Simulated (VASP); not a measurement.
These are PBEsol GGA, VASP's PBE PAW potentials (set 64) (plane waves; VASP 6.6.1) values and carry that method's errors.

VASP input:

INCAR:
```
SYSTEM = TaN
PREC = Accurate; ENCUT = 400; LREAL = F
LASPH = T
EDIFF = 1E-6; NELM = 100; ALGO = Normal
LMAXMIX = 6
ISMEAR = 0; SIGMA = 0.05
GGA = PS
ISIF = 2
LWAVE = F; LCHARG = F
```

KPOINTS:
```
K-points
0
gamma
10 10 9
0 0 0
```

File POSCAR:
```
TaN
2.879240
  1.0000000000   0.0000000000   0.0000000000
 -0.5000000000   0.8660254095   0.0000000000
  0.0000000000   0.0000000000   0.9812797822
N Ta
1 1
Cart
  0.0150555000  -0.0422802265  -0.0145867240
 -0.0150560000   0.6196307882   0.5052266150
```

POTCAR, in this order: N Ta_pv (PBE.64 set). Program: vasp_std.

The resulting files:

### OUTCAR
```
 ion  position               nearest neighbor table
   1  0.991  0.951  0.985-   2 1.99   2 2.10   2 2.11   2 2.22   2 2.32   2 2.42
   2  0.343  0.715  0.515-   1 1.99   1 2.10   1 2.11   1 2.22   1 2.32   1 2.42
  LATTYP: Found a hexagonal cell.
 ALAT       =     2.8792400000
 C/A-ratio  =     0.9812797822
 Subroutine PRICEL returns:
 Original cell was already a primitive cell.
 Subroutine GETGRP returns: Found  1 space group operations
The static configuration has the point symmetry C_1 .
The dynamic configuration has the point symmetry C_1 .
 Subroutine INISYM returns: Found  1 space group operations
 Subroutine IBZKPT returns following result:
 Found    452 irreducible k-points:

 Following reciprocal coordinates:
            Coordinates               Weight
  0.000000  0.000000  0.000000      1.000000
  0.100000  0.000000  0.000000      2.000000
  0.000000  0.100000  0.000000      2.000000
 -0.100000  0.100000  0.000000      2.000000
  0.200000  0.000000  0.000000      2.000000
  0.000000  0.200000  0.000000      2.000000
 -0.200000  0.200000  0.000000      2.000000
  0.300000 -0.000000  0.000000      2.000000
...
```

File OSZICAR:
```
       N       E                     dE             d eps       ncg     rms          rms(c)
DAV:   1     0.743194423792E+02    0.74319E+02   -0.78289E+03 10880   0.116E+03
DAV:   2    -0.228819434696E+02   -0.97201E+02   -0.92169E+02 12452   0.302E+02
DAV:   3    -0.255493252698E+02   -0.26674E+01   -0.26402E+01 13484   0.487E+01
DAV:   4    -0.255718996137E+02   -0.22574E-01   -0.22551E-01 11932   0.449E+00
DAV:   5    -0.255721359616E+02   -0.23635E-03   -0.23633E-03 13196   0.385E-01    0.286E+01
DAV:   6    -0.232943085200E+02    0.22778E+01   -0.75331E+00 12908   0.285E+01    0.127E+01
DAV:   7    -0.232121317839E+02    0.82177E-01   -0.42647E-01 11984   0.615E+00    0.812E+00
DAV:   8    -0.231832110619E+02    0.28921E-01   -0.97869E-02 12980   0.312E+00    0.106E+00
DAV:   9    -0.231797589855E+02    0.34521E-02   -0.11928E-02 12372   0.931E-01    0.254E-01
DAV:  10    -0.231796390129E+02    0.11997E-03   -0.82118E-04 12704   0.366E-01    0.408E-02
DAV:  11    -0.231796177904E+02    0.21223E-04   -0.73134E-05 13016   0.965E-02    0.144E-02
DAV:  12    -0.231796177470E+02    0.43369E-07   -0.35897E-06 11672   0.214E-02
   1 F= -.23179618E+02 E0= -.23179480E+02  d E =-.274917E-03
```

### OUTCAR
```
------------------------ aborting loop because EDIFF is reached ----------------------------------------
  FORCE on cell =-STRESS in cart. coord.  units (eV):
  Direction    XX          YY          ZZ          XY          YZ          ZX
  --------------------------------------------------------------------------------------
  Total        4.1367413      1.9501820      4.6119749     -0.6265206      0.8721417     -0.6684842
  in kB      326.7471857    154.0382706    364.2842764    -49.4867381     68.8875206    -52.8013028
  external PRESSURE =     281.6899109 kB  Pullay stress =       0.0000000 kB
  volume of cell :       20.28
      direct lattice vectors                 reciprocal lattice vectors
     2.879240000  0.000000000  0.000000000     0.347313874  0.200521758  0.000000000
    -1.439620000  2.493495000  0.000000000     0.000000000  0.401043515  0.000000000
     0.000000000  0.000000000  2.825340000     0.000000000  0.000000000  0.353939703
 POSITION                                       TOTAL-FORCE (eV/Angst)
 -----------------------------------------------------------------------------------
      1.48297      2.37176      2.78334        -1.853237      3.239438      1.797837
     -0.04335      1.78407      1.45467         1.853237     -3.239438     -1.797837
 -----------------------------------------------------------------------------------
    total drift:                               -0.000001     -0.000151      0.000133
  FREE ENERGIE OF THE ION-ELECTRON SYSTEM (eV)
  ---------------------------------------------------
  free  energy   TOTEN  =       -23.1796177470 eV

  energy  without entropy=      -23.1793428297  energy(sigma->0) =      -23.17948029
```
(Selected blocks of OUTCAR.)

OUTCAR:
```
 val. band max:        9.0015348554   @ k =  -0.1000   0.1000   0.4444

 cond. band min:       9.0190214340   @ k =  -0.1000  -0.4000  -0.4444


 Fermi energy:         9.0031466109

 k-point     1 :       0.0000    0.0000    0.0000
  band No.  band energies     occupation
      1     -25.8594      2.00000
      2     -25.5576      2.00000
      3     -25.5221      2.00000
      4      -9.4810      2.00000
      5       3.3310      2.00000
      6       3.9216      2.00000
      7       4.6457      2.00000
      8       6.0676      2.00000
      9      10.1074      0.00000
     10      11.5194      0.00000
     11      13.0014      0.00000
     12      13.4084      0.00000

 k-point     2 :       0.1000    0.0000    0.0000
  band No.  band energies     occupation
      1     -25.8427      2.00000
      2     -25.6868      2.00000
      3     -25.5585      2.00000
      4      -9.2342      2.00000
      5       3.1204      2.00000
      6       3.7384      2.00000
      7       4.7339      2.00000
      8       5.8263      2.00000
      9      10.3677      0.00000
     10      11.5967      0.00000
     11      12.9124      0.00000
     12      13.7723      0.00000

 k-point     3 :       0.0000    0.1000    0.0000
  band No.  band energies     occupation
      1     -25.8442      2.00000
      2     -25.6515      2.00000
      3     -25.5845      2.00000
      4      -9.2843      2.00000
      5       3.1042      2.00000
      6       3.8737      2.00000
      7       4.6998      2.00000
      8       5.9402      2.00000
      9      10.5775      0.00000
     10      11.7340      0.00000
     11      12.8380      0.00000
     12      13.4623      0.00000

 k-point     4 :      -0.1000    0.1000    0.0000
  band No.  band energies     occupation
      1     -25.8430      2.00000
      2     -25.6923      2.00000
      3     -25.5551      2.00000
      4      -9.2204      2.00000
      5       3.0419      2.00000
      6       4.0135      2.00000
...
```

At this cut-off the stress carries a Pulay error, which pulls relaxed volumes low. Unless said otherwise, spin-orbit coupling is left out, though it shifts the bands of the heavy elements here.

The structure comes from a measured TaN entry of the Crystallography Open Database, whose conditions weren't checked. Its lattice was scaled by 0.98, so the cell is compressed and much of the pressure comes from that. The cell was not relaxed at this level, atoms are displaced from their ideal sites.
